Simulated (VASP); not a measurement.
A run of VASP 6.6.1:

Contents of POSCAR:

```
HoZnN
1.0
    3.9334390000      0.0000000000      0.0000000000
    2.0196150000      3.4119290000      0.0000000000
    0.0000000000      0.0000000000     14.2561490000
N Zn Ho
1 1 1
Direct
    0.3002720000      0.2893410000      0.1943640000
    0.9342040000      0.9796150000      0.1342020000
    0.2784030000      0.2993300000      0.0227510000
```

The input INCAR.step1:

```
PREC     = Accurate       # precision mode
ENCUT    = 520            # plane-wave cutoff, eV
EDIFF    = 1E-6           # SCF threshold, eV
ISMEAR   = -1             # smearing method
SIGMA    = 0.1            # smearing width, eV
LREAL    = F              # projectors in reciprocal space
LASPH    = T              # aspherical terms in the spheres
NELM     = 100            # most SCF steps
ALGO     = Normal         # electronic algorithm
ISIF     = 2              # what is computed and relaxed
LWAVE    = F              # write WAVECAR
LCHARG   = T              # write CHGCAR
LMAXMIX  = 6              # l up to which the mixer works
GGA      = PE             # functional
NBANDS   = 26             # bands
```

File KPOINTS.step1:

```
Automatic mesh
0
Gamma
  5 5 1
  0.5 0.5 0
```

INCAR.step2

```
PREC     = Accurate       # precision mode
ENCUT    = 520            # plane-wave cutoff, eV
EDIFF    = 1E-6           # SCF threshold, eV
ISMEAR   = 0              # smearing method
SIGMA    = 0.1            # smearing width, eV
LREAL    = F              # projectors in reciprocal space
LASPH    = T              # aspherical terms in the spheres
NELM     = 100            # most SCF steps
ALGO     = Normal         # electronic algorithm
ISIF     = 2              # what is computed and relaxed
LWAVE    = F              # write WAVECAR
LCHARG   = F              # write CHGCAR
LMAXMIX  = 6              # l up to which the mixer works
GGA      = PE             # functional
LORBIT   = 11             # projections on sites
NBANDS   = 26             # bands
NEDOS    = 2001           # points of the DOS
ICHARG   = 11             # starting density
```

The input KPOINTS.step2:

```
regular mesh
0
Gamma
  8 8 1
```

Potentials or basis: VASP PAW PBE potentials, release 64 (N, Zn, Ho).

Launch:

```sh
$ cat potpaw_PBE.64/N/POTCAR potpaw_PBE.64/Zn/POTCAR potpaw_PBE.64/Ho/POTCAR > POTCAR
$ cp INCAR.step1 INCAR
$ cp KPOINTS.step1 KPOINTS
$ mpirun -np 1 vasp_std > vasp.out
$ cp INCAR.step2 INCAR
$ cp KPOINTS.step2 KPOINTS
$ mpirun -np 1 vasp_std > vasp.out
```

Hardware: 1 thread of Intel(R) Xeon(R) Platinum 8559C (Emerald Rapids), on a shared host.

Task: How long does it take, and how much memory?

Result: It took 5.4 min on 1 thread of Intel(R) Xeon(R) Platinum 8559C (Emerald Rapids), with other jobs on the host, peak memory 0.42 GiB. Counts: scf iterations 11, k points 34.
